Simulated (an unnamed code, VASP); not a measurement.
# InSe (In2Se2 bilayer, AA') in two plane-wave programs, part 2 of 2

One calculation is typed for both programs; each brings its own data sets. How far apart do they land? Of the first pair: The structure shown is the start of the unnamed-code relaxation below; VASP solves that cell, so the two are compared at the walk's first step.

VASP 6.6.1 and the unnamed code.

So far: The starting structure; the unnamed code: relaxation, PBE with D3(BJ).

## (3) VASP: single point, PBE with D3(BJ), start cell, pair 1

Level of this step: PBE with D3(BJ); plane waves and PAW (Se, In_d) (VASP).

The same cell, functional, mesh and smearing now go to VASP, with its own data sets.

Lines of VASP's logs that name or quote its potential files are left out.

The input, INCAR:

```
SYSTEM = InSe
PREC = Accurate
ENCUT = 400
EDIFF = 1E-06
NELM = 120
ISMEAR = -1
SIGMA = 0.05
LREAL = .FALSE.
ALGO = Normal
GGA = PE
IVDW = 12
NBANDS = 47
LORBIT = 11
LWAVE = .FALSE.
LCHARG = .FALSE.
ISIF = 2
LDIPOL = .TRUE.
IDIPOL = 3
DIPOL = 0.5 0.5 0.5
LVHAR = .TRUE.
LASPH = .TRUE.
GGA_COMPAT = .FALSE.
EFERMI = MIDGAP
NELMDL = -8
KPAR = 2
```

The input, POSCAR:

```
InSe
1.0
    4.1340000000      0.0000000000      0.0000000000
   -2.0670000000      3.5801490000      0.0000000000
    0.0000000000      0.0000000000     57.7858190000
Se In
4 4
Direct
    0.3333333334      0.6666666667      0.3841773014
    0.3333333334      0.6666666667      0.4731768101
    0.0000000000      0.0000000001      0.5268231900
    0.0000000000      0.0000000001      0.6158226986
    0.0000000000      0.0000000001      0.4041035570
    0.0000000000      0.0000000001      0.4532505631
    0.3333333334      0.6666666667      0.5467494369
    0.3333333334      0.6666666667      0.5958964430
```

The input, KPOINTS:

```
Automatic mesh
0
Gamma
12 12 1
0 0 0
```

Potentials, in the order of the species: Se and In_d (PBE family, release 64).

The run is started by

```bash
$ mpirun -np 2 vasp_std
```

Numbers of over 12 decimals in the logs are rounded to 6 here.

The program printed:

```text
[banner, memory and clock lines left out]
running    2 mpi-ranks, on    1 nodes
 distrk:  each k-point on    1 cores,    2 groups
 distr:  one band on    1 cores,    1 groups

 POSCAR found type information on POSCAR SeIn
 POSCAR found :  2 types and       8 ions
 LDA part: xc-table for (Slater+PW92), standard interpolation
|                                                                             |
|           W    W    AA    RRRRR   N    N  II  N    N   GGGG   !!!           |
|           W    W   A  A   R    R  NN   N  II  NN   N  G    G  !!!           |
|           W    W  A    A  R    R  N N  N  II  N N  N  G       !!!           |
|           W WW W  AAAAAA  RRRRR   N  N N  II  N  N N  G  GGG   !            |
|           WW  WW  A    A  R   R   N   NN  II  N   NN  G    G                |
|           W    W  A    A  R    R  N    N  II  N    N   GGGG   !!!           |
|                                                                             |
|     One of the lattice vectors is very long (>50 A), but AMIN is rather     |
|     large. This can spoil convergence since charge sloshing might occur     |
|     along the long lattice vector. If problems with convergence are         |
|     observed, try to decrease AMIN to a smaller value (e.g. 0.01).          |
|     Note: This warning only applies if the self-consistency cycle is        |
|     used.                                                                   |
|                                                                             |

 POSCAR, INCAR and KPOINTS ok, starting setup
 FFT: planning ... GRIDC
 FFT: planning ... GRID_SOFT
 FFT: planning ... GRID
 WAVECAR not read
 entering main loop
       N       E                     dE             d eps       ncg     rms          rms(c)
DAV:   1     0.572207524717E+03    0.57221E+03   -0.26790E+04  2298   0.104E+03
DAV:   2     0.407949524278E+02   -0.53141E+03   -0.52204E+03  2160   0.294E+02
DAV:   3    -0.268742789470E+02   -0.67669E+02   -0.67188E+02  2285   0.132E+02
DAV:   4    -0.291661065534E+02   -0.22918E+01   -0.22849E+01  2090   0.293E+01
DAV:   5    -0.292455289917E+02   -0.79422E-01   -0.79404E-01  2408   0.517E+00
DAV:   6    -0.292486586386E+02   -0.31296E-02   -0.31296E-02  2818   0.931E-01
DAV:   7    -0.292487392633E+02   -0.80625E-04   -0.80625E-04  2816   0.130E-01
DAV:   8    -0.292487412082E+02   -0.19448E-05   -0.19447E-05  2448   0.197E-02    0.895E+00
DAV:   9    -0.283199281076E+02    0.92881E+00   -0.16955E+00  2284   0.167E+01    0.555E+00
DAV:  10    -0.283043466504E+02    0.15581E-01   -0.12194E+00  2560   0.628E+00    0.127E+00
DAV:  11    -0.282876435459E+02    0.16703E-01   -0.13375E-01  2632   0.397E+00    0.835E-01
DAV:  12    -0.282906195286E+02   -0.29760E-02   -0.24501E-02  2300   0.879E-01    0.277E-01
DAV:  13    -0.282908888400E+02   -0.26931E-03   -0.21055E-03  2463   0.561E-01    0.130E-01
DAV:  14    -0.282913049412E+02   -0.41610E-03   -0.91191E-04  2091   0.146E-01    0.386E-02
[...]
DAV:  20    -0.282915092587E+02   -0.33612E-04   -0.13147E-06  1511   0.470E-03    0.153E-03
DAV:  21    -0.282915331514E+02   -0.23893E-04   -0.86457E-07  1535   0.731E-03    0.975E-04
DAV:  22    -0.282915475758E+02   -0.14424E-04   -0.64690E-07  1487   0.307E-03    0.603E-04
DAV:  23    -0.282915518116E+02   -0.42358E-05   -0.85806E-08  1340   0.232E-03    0.598E-04
DAV:  24    -0.282915566784E+02   -0.48668E-05   -0.89014E-08  1362   0.176E-03    0.319E-04
DAV:  25    -0.282915593391E+02   -0.26607E-05   -0.27573E-08  1271   0.129E-03    0.277E-04
DAV:  26    -0.282915608269E+02   -0.14877E-05   -0.17625E-08  1257   0.114E-03    0.189E-04
DAV:  27    -0.282915616574E+02   -0.83053E-06   -0.92854E-09  1250   0.701E-04
   1 F= -.30279610E+02 E0= -.30279511E+02  d E =-.198294E-03
```

OUTCAR, selected parts (step 3):

```text
ion  position               nearest neighbor table
   1  0.333  0.667  0.384-   5 2.65   5 2.65   5 2.65
   2  0.333  0.667  0.473-   6 2.65   6 2.65   6 2.65
   3  0.000  0.000  0.527-   7 2.65   7 2.65   7 2.65
   4  0.000  0.000  0.616-   8 2.65   8 2.65   8 2.65
   5  0.000  0.000  0.404-   1 2.65   1 2.65   1 2.65   6 2.84
   6  0.000  0.000  0.453-   2 2.65   2 2.65   2 2.65   5 2.84
   7  0.333  0.667  0.547-   3 2.65   3 2.65   3 2.65   8 2.84
   8  0.333  0.667  0.596-   4 2.65   4 2.65   4 2.65   7 2.84

  LATTYP: Found a hexagonal cell.
 ALAT       =     4.1340000000
 C/A-ratio  =    13.9781855346

 Subroutine GETGRP returns: Found 12 space group operations
 (whereof  6 operations were pure point group operations)

The static configuration has the point symmetry C_3v.
 The point group associated with its full space group is D_3d.

 Found     19 irreducible k-points:

   k-points           NKPTS =     19   k-points in BZ     NKDIM =     19   number of bands    NBANDS=     47

   dimension x,y,z NGX =    28 NGY =   28 NGZ =  378
   dimension x,y,z NGXF=    56 NGYF=   56 NGZF=  756

   ENCUT  =  400.0 eV  29.40 Ry    5.42 a.u.   6.74  6.74 94.23*2*pi/ulx,y,z

   NELECT =      76.0000    total number of electrons

 k-points in reciprocal lattice and weights: Automatic mesh
   0.00000000  0.00000000  0.00000000       0.007
   0.08333333 -0.00000000  0.00000000       0.042
   0.16666667 -0.00000000  0.00000000       0.042
   0.25000000 -0.00000000  0.00000000       0.042
   0.33333333 -0.00000000  0.00000000       0.042
   0.41666667 -0.00000000  0.00000000       0.042
   0.50000000 -0.00000000  0.00000000       0.021
   0.08333333  0.08333333  0.00000000       0.042
   0.16666667  0.08333333  0.00000000       0.083
[...]
0.33333333  0.25000000  0.00000000       0.083
   0.33333333  0.33333333  0.00000000       0.014

 dipolmoment           0.000000      0.000000      0.000013 electrons x Angstroem

 average (electrostatic) potential at core
       1 -60.8205       2 -60.8593       3 -60.8592       4 -60.8203       5-103.9083
       6-103.9187       7-103.9186       8-103.9081

 E-fermi :  -2.5430

 k-point     1 :       0.0000    0.0000    0.0000
  band No.  band energies     occupation
    ...
     34      -4.1404      2.00000
     35      -4.0766      2.00000
     36      -4.0766      2.00000
     37      -3.6517      2.00000
     38      -2.9524      1.99944
     39      -2.3550      0.04551
     40      -1.6699      0.00000
     41      -1.0001      0.00000
     42      -0.8522      0.00000
     43       1.2908      0.00000
    ...

 k-point     2 :       0.0833   -0.0000    0.0000
  band No.  band energies     occupation
    ...
     34      -4.2567      2.00000
     35      -4.2169      2.00000
     36      -4.1451      2.00000
     37      -3.4035      2.00000
     38      -2.8646      1.99678
     39      -1.9228      0.00001
     40      -1.4379      0.00000
     41      -0.6651      0.00000
     42      -0.5386      0.00000
     43       0.9645      0.00000
    ...

 k-point     3 :       0.1667   -0.0000    0.0000
  band No.  band energies     occupation
    ...
     34      -4.4642      2.00000
     35      -4.4122      2.00000
     36      -4.3245      2.00000
     37      -3.2618      2.00000
     38      -2.9096      1.99869
     39      -1.2520      0.00000
     40      -1.0206      0.00000
     41      -0.2993      0.00000
     42      -0.1432      0.00000
     43       0.7158      0.00000
    ...

 Edisp (eV)   -1.98805

  Total      -0.41389    -0.41389     0.99977     0.00000     0.00000     0.00000
  in kB      -0.77536    -0.77536     1.87291     0.00000     0.00000     0.00000
  external pressure =        0.11 kB  Pullay stress =        0.00 kB

  energy-cutoff  :      400.00
  volume of cell :      855.25
      direct lattice vectors                 reciprocal lattice vectors
     4.134000000  0.000000000  0.000000000     0.241896468  0.139658992  0.000000000
    -2.067000000  3.580149000  0.000000000     0.000000000  0.279317984  0.000000000
     0.000000000  0.000000000 57.785819000     0.000000000  0.000000000  0.017305284

 POSITION                                       TOTAL-FORCE (eV/Angst)
 -----------------------------------------------------------------------------------
      0.00000      2.38677     22.20000         0.000000      0.000000     -0.481397
      0.00000      2.38677     27.34291         0.000000      0.000000      0.475773
     -0.00000      0.00000     30.44291         0.000000      0.000000     -0.475773
     -0.00000      0.00000     35.58582         0.000000      0.000000      0.481397
     -0.00000      0.00000     23.35146         0.000000      0.000000      0.640376
     -0.00000      0.00000     26.19146        -0.000000      0.000000     -0.594917
      0.00000      2.38677     31.59436        -0.000000      0.000000      0.594917
      0.00000      2.38677     34.43436        -0.000000     -0.000000     -0.640376
 -----------------------------------------------------------------------------------
    total drift:                               -0.000002      0.000000      0.000656

  FREE ENERGIE OF THE ION-ELECTRON SYSTEM (eV)
  ---------------------------------------------------
  free  energy   TOTEN  =       -30.2796103722 eV

  energy  without entropy=      -30.2794120782  energy(sigma->0) =      -30.27951123

 vacuum level on the upper side and lower side of the slab         2.559         2.559

 total charge
# of ion       s       p       d       tot
------------------------------------------
    1        1.466   2.347   0.020   3.834
    2        1.469   2.345   0.021   3.835
    3        1.469   2.345   0.021   3.835
    4        1.466   2.347   0.020   3.834
    5        0.862   0.645   9.883  11.390
    6        0.863   0.645   9.883  11.391
    7        0.863   0.645   9.883  11.391
    8        0.862   0.645   9.883  11.390
--------------------------------------------------
tot          9.320  11.965  39.616  60.900

[... 3 further parts left out ...]
```

## (4) Comparison

Known differences besides the potentials themselves: the unnamed code cuts the interaction across the vacuum, VASP repeats the sheet with a dipole correction (LDIPOL); the data sets hold 116 valence electrons in the unnamed code (on its default PAW (the set named soft_2) files) and 76 in VASP; the cutoff is 420 eV in the unnamed code and 400 eV in VASP. Total energies have different zeros and are not compared.

Forces (eV/Å; atoms numbered as in POSCAR):

| atom | unnamed code x, y, z | VASP x, y, z |
| --- | --- | --- |
| Se1 | 0.000, 0.000, -0.466 | 0.000, 0.000, -0.481 |
| Se2 | 0.000, 0.000, 0.460 | 0.000, 0.000, 0.476 |
| Se3 | 0.000, 0.000, -0.460 | 0.000, 0.000, -0.476 |
| Se4 | 0.000, 0.000, 0.466 | 0.000, 0.000, 0.481 |
| In5 | 0.000, 0.000, 0.626 | 0.000, 0.000, 0.640 |
| In6 | 0.000, 0.000, -0.580 | 0.000, 0.000, -0.595 |
| In7 | 0.000, 0.000, 0.580 | 0.000, 0.000, 0.595 |
| In8 | 0.000, 0.000, -0.626 | 0.000, 0.000, -0.640 |

The forces differ by 8.9 meV/Å r.m.s., which is 2.8 % of the r.m.s. force of 0.319 eV/Å (both taken over all components). Where the cell holds vacuum, a pressure given here is an average over it and none of the material.

## (5) the unnamed code: relaxation, PBE with D3(BJ)

This run makes the geometry at which the two programs are then compared.

The structure compared here is the end of the unnamed-code relaxation.

This is the run of step 2 again, met here at its other cell.

## (6) VASP: single point, PBE with D3(BJ), relaxed cell, pair 2

The same cell, functional, mesh and smearing now go to VASP, with its own data sets.

INCAR is that of step 3.

The input, POSCAR:

```
InSe
1.0
    4.0292789442      0.0000000000      0.0000000000
   -2.0146394721      3.4894579246      0.0000000000
    0.0000000000      0.0000000000     57.7858189278
Se In
4 4
Direct
    0.3333333334      0.6666666667      0.3807668127
    0.3333333334      0.6666666667      0.4738072465
    0.0000000000      0.0000000001      0.5261927535
    0.0000000000      0.0000000001      0.6192331873
    0.0000000000      0.0000000001      0.4031454926
    0.0000000000      0.0000000001      0.4514987249
    0.3333333334      0.6666666667      0.5485012751
    0.3333333334      0.6666666667      0.5968545074
```

KPOINTS is that of step 3.

The run is started by

```bash
$ mpirun -np 2 vasp_std
```

The program printed:

```text
[banner, memory and clock lines left out]
running    2 mpi-ranks, on    1 nodes
[...]
LDA part: xc-table for (Slater+PW92), standard interpolation
 [... a notice as in an earlier step ...]

 POSCAR, INCAR and KPOINTS ok, starting setup
[...]
entering main loop
       N       E                     dE             d eps       ncg     rms          rms(c)
DAV:   1     0.576545548168E+03    0.57655E+03   -0.27030E+04  2274   0.105E+03
DAV:   2     0.408160553278E+02   -0.53573E+03   -0.52569E+03  2167   0.297E+02
DAV:   3    -0.269085932016E+02   -0.67725E+02   -0.67181E+02  2300   0.135E+02
DAV:   4    -0.292164698361E+02   -0.23079E+01   -0.23018E+01  2068   0.296E+01
[...]
DAV:  26    -0.283711082155E+02   -0.14665E-05   -0.13680E-08  1250   0.104E-03    0.198E-04
DAV:  27    -0.283711097243E+02   -0.15088E-05   -0.36155E-08  1323   0.103E-03    0.115E-04
DAV:  28    -0.283711098642E+02   -0.13986E-06   -0.39078E-09  1250   0.411E-04
   1 F= -.30435718E+02 E0= -.30435717E+02  d E =-.137282E-05
```

Hardware: 2 MPI ranks of AMD EPYC 7R43 (Zen 3), shared host.

From OUTCAR (step 6):

```text
 Edisp (eV)   -2.06461

  Total      -0.00171    -0.00171     0.00173    -0.00000     0.00000     0.00000
  in kB      -0.00337    -0.00337     0.00341    -0.00000     0.00000     0.00000
  external pressure =       -0.00 kB  Pullay stress =        0.00 kB

 POSITION                                       TOTAL-FORCE (eV/Angst)
 -----------------------------------------------------------------------------------
      0.00000      2.32631     22.00292         0.000000     -0.000000     -0.016140
      0.00000      2.32631     27.37934         0.000000      0.000000      0.018375
     -0.00000      0.00000     30.40648        -0.000000      0.000000     -0.018375
     -0.00000      0.00000     35.78290        -0.000000      0.000000      0.016140
     -0.00000      0.00000     23.29609         0.000000      0.000000      0.014492
     -0.00000      0.00000     26.09022         0.000000      0.000000     -0.014743
      0.00000      2.32631     31.69560        -0.000000      0.000000      0.014743
      0.00000      2.32631     34.48973        -0.000000      0.000000     -0.014492
 -----------------------------------------------------------------------------------
    total drift:                                0.000001     -0.000001     -0.000891

  FREE ENERGIE OF THE ION-ELECTRON SYSTEM (eV)
  ---------------------------------------------------
  free  energy   TOTEN  =       -30.4357175578 eV

  energy  without entropy=      -30.4357161850  energy(sigma->0) =      -30.43571687

[... 1 part as in an earlier step ...]

[... 2 further parts left out ...]
[key lines of the parts left out:]
E-fermi :  -2.3775
```

## (7) Side by side

What differs besides the data sets and the points named for the pairs above, as far as they apply: the data sets hold 116 valence electrons in the unnamed code (on its default PAW (the set named soft_2) files) and 76 in VASP. Total energies have different zeros and are not compared.

Both answers:

| quantity | unnamed code | VASP | difference |
| --- | --- | --- | --- |
| gap on the k mesh (eV) | 1.083 | 1.072 | +0.011 |

The largest component of a force difference here is 15 meV/Å. A gap on the mesh is an upper bound, since the band edges may lie between its points. Where the cell holds vacuum, a pressure given here is an average over it and none of the material.

## (8) Results

```json
{
  "r.m.s. force difference (single point, PBE with D3(BJ), start cell, pair 1)": "2.8 % of the r.m.s. force",
  "difference in gap on the k mesh (single point, PBE with D3(BJ), relaxed cell, pair 2)": "0.011 eV",
  "r.m.s. force difference (single point, PBE with D3(BJ), relaxed cell, pair 2)": "8.6 meV/Å"
}
```

What this shows: The r.m.s. force difference is 2.8 % of the r.m.s. force (single point, PBE with D3(BJ), start cell, pair 1), within the 3 % picked in this series as the mark of a large difference. The data sets hold unlike numbers of valence electrons (116 in the unnamed code and 76 in VASP), so part of the differences may come from the potentials. Such differences can come from data sets, numerical settings and the points named under the comparisons, not from the functional's error against experiment.

[Lines on the potential files, build, host, timing and source positions are cut from VASP's logs without a mark.]

[Logs are printed without paths, hosts, clocks, repeated set-up lines and the standing remarks that a program may print on its own settings, such as how far it seeks lower states.]

[Hosts, paths, dates, database ids (printed as entryN), source tags and the programs' standing remarks are cut or masked in the printed files.]

[VASP runs that did not converge can be left out without a line of their own.]
